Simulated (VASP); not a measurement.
Crystal: LiSi2.

```
CELL_PARAMETERS angstrom
3.63410 0.00000 0.00000
-1.81705 3.14723 0.00000
0.00000 0.00000 5.89063
ATOMIC_POSITIONS crystal
Li 0.00000 0.00000 0.25000
Li 0.00000 0.00000 0.75000
Si 0.66667 0.33333 0.06134
Si 0.33333 0.66667 0.56134
Si 0.66667 0.33333 0.43866
Si 0.33333 0.66667 0.93866
```

The cell was built by a generator and needn't be a form met in nature.

| Property | Result |
| --- | --- |
| Program | VASP 6.6.1 |
| Task | relaxation of cell and atoms |
| Functional | PBE |
| Potentials or basis | VASP PAW PBE potentials, release 64 (Li_sv, Si) |
| Cutoff | 600 eV |
| k mesh | 6 × 6 × 4 |
| Occupations | gaussian, width 0.1 eV |
| Spin | no spin polarisation |

At the start: pressure 45.4 GPa; volume 11.23 Å³/atom.

**Question.** Where does the relaxation end?

**Answer.** Over 12 steps the energy falls by 593.2 meV/atom and the volume is 14.98 Å³/atom (+33.4 %); space group P6_3/mmc (No. 194, to 0.05 Å).

The path:
```csv
step,energy change (eV),largest force (eV/Å),pressure (GPa),volume (Å³)
1,0.0000,1.1007,45.38,67.37
2,-2.8757,0.0224,-4.76,103.35
3,-3.0622,0.1842,0.28,94.08
4,-3.0724,0.1616,-0.51,95.17
5,-3.1236,0.1987,-0.71,94.88
6,-3.3685,0.4119,-1.16,93.84
7,-3.2983,1.1834,0.09,90.90
8,-3.4550,0.6993,-1.09,92.74
9,-3.4983,0.5941,-0.99,92.18
10,-3.5359,0.2666,-0.52,90.44
11,-3.5544,0.1031,-0.39,90.15
12,-3.5595,0.0160,-0.24,89.89
```

Final structure:
```cif
data_structure
_symmetry_space_group_name_H-M 'P 1'
_symmetry_Int_Tables_number 1
_cell_length_a 4.2749
_cell_length_b 4.2749
_cell_length_c 5.6799
_cell_angle_alpha 90.000
_cell_angle_beta 90.000
_cell_angle_gamma 120.000
_cell_volume 89.89
loop_
_atom_site_label
_atom_site_type_symbol
_atom_site_fract_x
_atom_site_fract_y
_atom_site_fract_z
_atom_site_occupancy
Li1 Li 0.00000 0.00000 0.25000 1
Li2 Li 0.00000 0.00000 0.75000 1
Si1 Si 0.66667 0.33333 0.03427 1
Si2 Si 0.33333 0.66667 0.53427 1
Si3 Si 0.66667 0.33333 0.46573 1
Si4 Si 0.33333 0.66667 0.96573 1
```

Caveat: the cutoff is under 1.25 times the usual one of these potentials, so pressure, stress and relaxed cells hold a basis-set (Pulay) error; the volume moved by over 15 % at a fixed basis, so the end points are rough.

The PBE cell relaxation behind this (6 atoms in its input) took 7.6 min of wall time on one MPI rank of Intel Xeon 6975P-C (Granite Rapids). Command: `mpirun -np 1 vasp_std > vasp.out`. The host was shared with other jobs, which can slow a run.
